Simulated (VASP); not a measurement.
# Al2BiSb (P-4m2) in VASP: single point with r2SCAN

Aim: the single point of Al2BiSb with r2SCAN.

Program: VASP 6.6.1. These are calculated values, not measurements. Logs are shortened: lines on timing, memory, paths and dates and some standing lists are left out, and cuts for length are marked.

**1. The cell of the first run**

The structure is tetragonal, space group P-4m2 (No. 115). The conventional cell has a = 4.435 Å, b = 4.435 Å, c = 6.261 Å, α = 90.00°, β = 90.00°, γ = 90.00°. Sb (site symmetry -4m2) has 4 Al at 2.69 Å within 3.5 Å. Al (site symmetry 2mm) has 2 Sb at 2.69 Å and 2 Bi at 2.74 Å within 3.5 Å. Bi (site symmetry -4m2) has 4 Al at 2.74 Å within 3.6 Å.

**2. Single point, r2SCAN**

Input file POSCAR:

```
Al2BiSb
1.0
    4.4350566647      0.0000000000      0.0000000000
    0.0000000000      4.4350566647      0.0000000000
    0.0000000000      0.0000000000      6.2613654792
Sb Al Bi
1 2 1
Direct
    0.0000000000      0.0000000000      0.0000000000
    0.0000000000      0.5000000000      0.7565880019
    0.5000000000      0.0000000000      0.2434119981
    0.5000000000      0.5000000000      0.5000000000
```

Input file INCAR.step1:

```
PREC = Accurate
ENCUT = 550
ISMEAR = 0
SIGMA = 0.01
LREAL = F
LASPH = T
NELM = 120
NBANDS = 21
GGA = PE
ALGO = Normal
EDIFF = 1E-5
LWAVE = T
LCHARG = F
GGA_COMPAT = F
```

Input file INCAR.step2:

```
PREC = Accurate
ENCUT = 550
EDIFF = 1E-6
ISMEAR = 0
SIGMA = 0.01
LREAL = F
LASPH = T
NELM = 120
ALGO = Normal
ISIF = 2
LWAVE = F
LCHARG = T
METAGGA = R2SCAN
LMIXTAU = T
LELF = T
LVHAR = T
NBANDS = 21
ISTART = 1
GGA_COMPAT = F
```

Input file KPOINTS:

```
regular mesh
0
Gamma
  4 4 4
```

Potentials or basis: VASP PAW PBE potentials, release 64 (Sb, Al, Bi_d).

The run is started by

```bash
> cat potpaw_PBE.64/Sb/POTCAR potpaw_PBE.64/Al/POTCAR potpaw_PBE.64/Bi_d/POTCAR > POTCAR
> cp INCAR.step1 INCAR
> mpirun -np 1 vasp_std > vasp.out
> cp INCAR.step2 INCAR
> mpirun -np 1 vasp_std > vasp.out
```

OUTCAR:

```text
PREC = Accurate
   ENCUT = 550
   EDIFF = 1E-6
   ISMEAR = 0
   LREAL = F
   LASPH = T
   NELM = 120
   ISIF = 2
   METAGGA = R2SCAN
   ISTART = 1

 ion  position               nearest neighbor table
   1  0.000  0.000  0.000-   2 2.69   3 2.69   2 2.69   3 2.69
   2  0.000  0.500  0.757-   1 2.69   1 2.69   4 2.74   4 2.74
   3  0.500  0.000  0.243-   1 2.69   1 2.69   4 2.74   4 2.74
   4  0.500  0.500  0.500-   2 2.74   3 2.74   3 2.74   2 2.74

  LATTYP: Found a simple tetragonal cell.
 ALAT       =     4.4350566647
 C/A-ratio  =     1.4117892854

  Lattice vectors:

 A1 = (   4.4350566647,   0.0000000000,   0.0000000000)
 A2 = (   0.0000000000,   4.4350566647,   0.0000000000)
 A3 = (   0.0000000000,   0.0000000000,   6.2613654792)

Analysis of symmetry for initial positions (statically):
=====================================================================
 Subroutine PRICEL returns:
 Original cell was already a primitive cell.

 Routine SETGRP: Setting up the symmetry group for a
 simple tetragonal supercell.

 Subroutine GETGRP returns: Found  8 space group operations
 (whereof  8 operations were pure point group operations)
 out of a pool of 16 trial point group operations.

The static configuration has the point symmetry D_2d.

Analysis of symmetry for dynamics (positions and initial velocities):
=====================================================================
 Subroutine PRICEL returns:
 Original cell was already a primitive cell.

 Routine SETGRP: Setting up the symmetry group for a
 simple tetragonal supercell.

 Subroutine GETGRP returns: Found  8 space group operations
 (whereof  8 operations were pure point group operations)
 out of a pool of 16 trial point group operations.

The dynamic configuration has the point symmetry D_2d.

 Subroutine INISYM returns: Found  8 space group operations
 (whereof  8 operations are pure point group operations),
 and found     1 'primitive' translations

----------------------------------------------------------------------------------------

                                     Primitive cell

  volume of cell :     123.1594

  direct lattice vectors                    reciprocal lattice vectors
     4.435056665  0.000000000  0.000000000     0.225476262  0.000000000  0.000000000
     0.000000000  4.435056665  0.000000000     0.000000000  0.225476262  0.000000000
     0.000000000  0.000000000  6.261365479     0.000000000  0.000000000  0.159709572

  length of vectors
     4.435056665  4.435056665  6.261365479     0.225476262  0.225476262  0.159709572

  position of ions in fractional coordinates (direct lattice)
     0.000000000  0.000000000  0.000000000
     0.000000000  0.500000000  0.756588002
     0.500000000  0.000000000  0.243411998
     0.500000000  0.500000000  0.500000000

  ion indices of the primitive-cell ions
   primitive index   ion index
                 1           1
                 2           2
                 3           3
                 4           4

----------------------------------------------------------------------------------------

 KPOINTS: regular mesh

Automatic generation of k-mesh.
 Grid dimensions read from file:
 generate k-points for:    4    4    4

 Generating k-lattice:

  Cartesian coordinates                     Fractional coordinates (reciprocal lattice)
     0.056369066  0.000000000  0.000000000     0.250000000  0.000000000  0.000000000
     0.000000000  0.056369066  0.000000000     0.000000000  0.250000000  0.000000000
     0.000000000  0.000000000  0.039927393     0.000000000  0.000000000  0.250000000

  Length of vectors
     0.056369066  0.056369066  0.039927393

  Shift w.r.t. Gamma in fractional coordinates (k-lattice)
     0.000000000  0.000000000  0.000000000

 Subroutine IBZKPT returns following result:
 ===========================================

 Found     18 irreducible k-points:

 Following reciprocal coordinates:
            Coordinates               Weight
  0.000000  0.000000  0.000000      1.000000
  0.250000  0.000000  0.000000      4.000000
  0.500000  0.000000  0.000000      2.000000
  0.250000  0.250000  0.000000      4.000000
  0.500000  0.250000  0.000000      4.000000
  0.500000  0.500000  0.000000      1.000000
[... 10 lines left out ...]
  0.500000  0.250000  0.500000      4.000000
  0.500000  0.500000  0.500000      1.000000
   k-points           NKPTS =     18   k-points in BZ     NKDIM =     18   number of bands    NBANDS=     21
   number of dos      NEDOS =    301   number of ions     NIONS =      4
   total plane-waves  NPLWV =  62208
   dimension x,y,z NGX =    36 NGY =   36 NGZ =   48
   dimension x,y,z NGXF=    72 NGYF=   72 NGZF=   96
   ions per type =               1   2   1
   NGX,Y,Z   is equivalent  to a cutoff of  13.49, 13.49, 12.74 a.u.
   NGXF,Y,Z  is equivalent  to a cutoff of  26.99, 26.99, 25.49 a.u.
 SYSTEM =  unknown system
   PREC   = accura    normal or accurate (medium, high low for compatibility)
   ISTART =      1    job   : 0-new  1-cont  2-samecut
   ICHARG =      0    charge: 1-file 2-atom 10-const
   ISPIN  =      1    spin polarized calculation?
   LNONCOLLINEAR =      F non collinear calculations
   LSORBIT =      F    spin-orbit coupling
   LASPH  =      T    aspherical Exc in radial PAW
   ENCUT  =  550.0 eV  40.42 Ry    6.36 a.u.   8.48  8.48 11.97*2*pi/ulx,y,z
   NELM   =    120;   NELMIN=  2; NELMDL=  0     # of ELM steps
   EDIFF  = 0.1E-05   stopping-criterion for ELM
   LREAL  =      F    real-space projection
   EDIFFG = 0.1E-04   stopping-criterion for IOM
   NSW    =      0    number of steps for IOM
   IBRION =     -1    ionic relax: 0-MD 1-quasi-New 2-CG
   NFREE  =      0    steps in history (QN), initial steepest desc. (CG)
   ISIF   =      2    stress and relaxation
   ISYM   =      2    0-nonsym 1-usesym 2-fastsym
   POTIM  = 0.5000    time-step for ionic-motion
   TEBEG  =    0.0;   TEEND  =   0.0 temperature during run
   PSTRESS=    0.0 pullay stress
   NELECT =      26.0000    total number of electrons
   NUPDOWN=      -1.0000    fix difference up-down
   EMIN   =  10.00;   EMAX   =-10.00  energy-range for DOS
   EFERMI =   0.00;   METHOD = LEGACY
   ISMEAR =     0;   SIGMA  =   0.01  broadening in eV -4-tet -1-fermi 0-gaus
   EFERMI_NEDOS =   21; number of points for ismear=-14 and -15
   IALGO  =     38    algorithm
   IMIX   =      4    mixing-type and parameters
     AMIX     =   0.40;   BMIX     =  1.00
     AMIX_MAG =   1.60;   BMIX_MAG =  1.00
  volume/ion in A,a.u.               =      30.79       207.78
  Fermi-wavevector in a.u.,A,eV,Ry     =   0.974788  1.842082 12.928413  0.950212
  Thomas-Fermi vector in A             =   2.105276
   LORBIT       =      0    0 simple, 1 ext, 2 COOP (PROOUT), +10 PAW based schemes
   METAGGA = R2SCAN    functional components
   LHFCALC =     F    Hartree Fock is set to
   AEXX    =    0.0000 exact exchange contribution
   IVDW    =     0    specifies the selected vdW correction
   LEPSILON=     F    determine dielectric tensor
   LRPA    =     F    only Hartree local field effects (RPA)
 non-spin polarized calculation
 Gauss-broadening in eV      SIGMA  =   0.01
  energy-cutoff  :      550.00
  volume of cell :      123.16
 maximum number of plane-waves:      3648
 NGX is ok and might be reduce to    36
   NGX = 17   NGY = 17   NGZ = 23

 number of electron      25.9999995 magnetization

 Free energy of the ion-electron system (eV)
  ---------------------------------------------------
  ext. energy  EPLUGINS =         0.00000000
  ---------------------------------------------------
  free energy    TOTEN  =       -98.08417265 eV

  energy without entropy =      -98.08417265  energy(sigma->0) =      -98.08417265

 E-fermi :   4.5489     XC(G=0):  -9.0890

 val. band max:        4.4937506919   @ k =   0.0000   0.0000   0.0000
 cond. band min:       5.4794241478   @ k =   0.0000   0.0000   0.0000
 fundamental gap:      0.9856734559
 Fermi energy:         4.5489097311

 k-point     1 :       0.0000    0.0000    0.0000
  band No.  band energies     occupation
      1     -18.1064      2.00000
      2     -18.1005      2.00000
      3     -18.1005      2.00000
      4     -18.0681      2.00000
      5     -18.0469      2.00000
      6      -7.3279      2.00000
[... 13 lines left out ...]
     20      11.1250      0.00000
     21      12.5436      0.00000

 k-point     2 :       0.2500    0.0000    0.0000
  band No.  band energies     occupation
      1     -18.1041      2.00000
      2     -18.1003      2.00000
      3     -18.0993      2.00000
      4     -18.0654      2.00000
      5     -18.0489      2.00000
      6      -7.0309      2.00000
[... 13 lines left out ...]
     20      11.0953      0.00000
     21      11.4570      0.00000

 k-point     3 :       0.5000    0.0000    0.0000
  band No.  band energies     occupation
      1     -18.1064      2.00000
      2     -18.1002      2.00000
      3     -18.0944      2.00000
      4     -18.0618      2.00000
      5     -18.0508      2.00000
      6      -6.6055      2.00000
[... 13 lines left out ...]
     20       9.9701      0.00000
     21      10.0556      0.00000

 k-point     4 :       0.2500    0.2500    0.0000
  band No.  band energies     occupation
      1     -18.1038      2.00000
      2     -18.1032      2.00000
      3     -18.0921      2.00000
      4     -18.0635      2.00000
      5     -18.0509      2.00000
      6      -6.7564      2.00000
[... 13 lines left out ...]
     20      10.2768      0.00000
     21      10.3535      0.00000

 k-point     5 :       0.5000    0.2500    0.0000
  band No.  band energies     occupation
      1     -18.1062      2.00000
      2     -18.1032      2.00000
      3     -18.0860      2.00000
      4     -18.0608      2.00000
      5     -18.0529      2.00000
      6      -6.3883      2.00000
[... 13 lines left out ...]
     20      12.0031      0.00000
     21      12.1105      0.00000

 k-point     6 :       0.5000    0.5000    0.0000
  band No.  band energies     occupation
      1     -18.1059      2.00000
      2     -18.1059      2.00000
      3     -18.0787      2.00000
      4     -18.0591      2.00000
      5     -18.0551      2.00000
      6      -6.1304      2.00000
[... 13 lines left out ...]
     20      13.4369      0.00000
     21      13.6423      0.00000

 k-point     7 :       0.0000    0.0000    0.2500
  band No.  band energies     occupation
      1     -18.1064      2.00000
      2     -18.1005      2.00000
      3     -18.1005      2.00000
      4     -18.0680      2.00000
      5     -18.0469      2.00000
      6      -7.2029      2.00000
[... 13 lines left out ...]
     20      11.1640      0.00000
     21      12.1226      0.00000
[... 147 lines left out ...]
      1     -18.1042      2.00000
      2     -18.1004      2.00000
      3     -18.0993      2.00000
      4     -18.0653      2.00000
      5     -18.0489      2.00000
      6      -6.8155      2.00000
[... 13 lines left out ...]
     20       9.7707      0.00000
     21      10.1912      0.00000

 k-point    15 :       0.5000    0.0000    0.5000
  band No.  band energies     occupation
      1     -18.1065      2.00000
      2     -18.1002      2.00000
      3     -18.0944      2.00000
      4     -18.0616      2.00000
      5     -18.0508      2.00000
      6      -6.5609      2.00000
[... 13 lines left out ...]
     20      11.1750      0.00000
     21      11.3939      0.00000

 k-point    16 :       0.2500    0.2500    0.5000
  band No.  band energies     occupation
      1     -18.1038      2.00000
      2     -18.1033      2.00000
      3     -18.0921      2.00000
      4     -18.0634      2.00000
      5     -18.0509      2.00000
      6      -6.6040      2.00000
[... 13 lines left out ...]
     20       9.9646      0.00000
     21      10.1078      0.00000

 k-point    17 :       0.5000    0.2500    0.5000
  band No.  band energies     occupation
      1     -18.1063      2.00000
      2     -18.1033      2.00000
      3     -18.0860      2.00000
      4     -18.0606      2.00000
      5     -18.0529      2.00000
      6      -6.3548      2.00000
[... 13 lines left out ...]
     20      11.2041      0.00000
     21      11.3067      0.00000

 k-point    18 :       0.5000    0.5000    0.5000
  band No.  band energies     occupation
      1     -18.1060      2.00000
      2     -18.1060      2.00000
      3     -18.0787      2.00000
      4     -18.0590      2.00000
      5     -18.0551      2.00000
      6      -6.1136      2.00000
[... 13 lines left out ...]
     20       9.6169      0.00000
     21       9.6169      0.00000

------------------------ aborting loop because EDIFF is reached ----------------------------------------

  FORCE on cell =-STRESS in cart. coord.  units (eV):
  Direction    XX          YY          ZZ          XY          YZ          ZX
  --------------------------------------------------------------------------------------
  -------------------------------------------------------------------------------------
  Total        0.1855698      0.1855698     -0.2701771      0.0000000      0.0000000     -0.0000000
  in kB        2.4140733      2.4140733     -3.5147285      0.0000000      0.0000000     -0.0000000
  external PRESSURE =       0.4378060 kB  Pullay stress =       0.0000000 kB

 VOLUME and BASIS-vectors are now :
 -----------------------------------------------------------------------------
  energy-cutoff  :      550.00
  volume of cell :      123.16
      direct lattice vectors                 reciprocal lattice vectors
     4.435056665  0.000000000  0.000000000     0.225476262  0.000000000  0.000000000
     0.000000000  4.435056665  0.000000000     0.000000000  0.225476262  0.000000000
     0.000000000  0.000000000  6.261365479     0.000000000  0.000000000  0.159709572

 POSITION                                       TOTAL-FORCE (eV/Angst)
 -----------------------------------------------------------------------------------
      0.00000      0.00000      0.00000        -0.000000      0.000000      0.000000
      0.00000      2.21753      4.73727        -0.000000      0.000000     -0.036044
      2.21753      0.00000      1.52409        -0.000000      0.000000      0.036044
      2.21753      2.21753      3.13068         0.000000      0.000000      0.000000
 -----------------------------------------------------------------------------------
    total drift:                                0.000000      0.000000      0.000000

  FREE ENERGIE OF THE ION-ELECTRON SYSTEM (eV)
  ---------------------------------------------------
  free  energy   TOTEN  =       -98.0841726536 eV

  energy  without entropy=      -98.0841726536  energy(sigma->0) =      -98.08417265
```

Wall time 2.9 min (1 thread of Intel Xeon (Emerald Rapids), shared host); peak memory 0.28 GiB.

What came out:

```
Free energy            : -98.0842 eV
Pressure               : 0.0 GPa
Largest force          : 0.036 eV/Å
Band gap on the k mesh : 0.99 eV
```

Forces in eV/Å, atoms in the order of the input:
```
Sb   0.000  0.000  0.000
Al   0.000  0.000 -0.036
Al   0.000  0.000  0.036
Bi   0.000  0.000  0.000
```

Stress tensor (GPa, compression positive):
```
 0.24  0.00  0.00
 0.00  0.24  0.00
 0.00  0.00 -0.35
```

Levels at points of the mesh, in eV from the valence-band top:
| k point | band 9 | band 10 | band 11 | band 12 | band 13 | band 14 | band 15 | band 16 | band 17 | band 18 |
| --- | --- | --- | --- | --- | --- | --- | --- | --- | --- | --- |
| (0.00, 0.00, 0.00) | -2.32 | -2.32 | -0.01 | 0.00 | 0.00 | 0.99 | 1.39 | 1.62 | 3.26 | 3.26 |
| (0.50, 0.00, 0.00) | -4.58 | -2.87 | -2.86 | -1.29 | -0.81 | 2.47 | 2.70 | 4.82 | 4.83 | 4.91 |
| (0.50, 0.50, 0.00) | -5.68 | -2.40 | -2.27 | -2.27 | -2.16 | 1.10 | 1.63 | 1.68 | 1.68 | 8.83 |
| (0.00, 0.00, 0.50) | -3.27 | -1.68 | -1.68 | -1.24 | -1.24 | 1.72 | 2.02 | 3.09 | 3.22 | 5.70 |
| (0.50, 0.00, 0.50) | -5.47 | -1.24 | -0.99 | -0.94 | -0.73 | 1.02 | 1.42 | 3.81 | 3.89 | 4.02 |
| (0.50, 0.50, 0.50) | -5.45 | -3.10 | -3.10 | -2.82 | -2.74 | 4.15 | 4.34 | 4.43 | 4.61 | 4.61 |

Caveat: the PAW data sets were made with another functional, which shifts forces and pressure a little; spin-orbit coupling is left out, which moves the levels of the heavy elements.
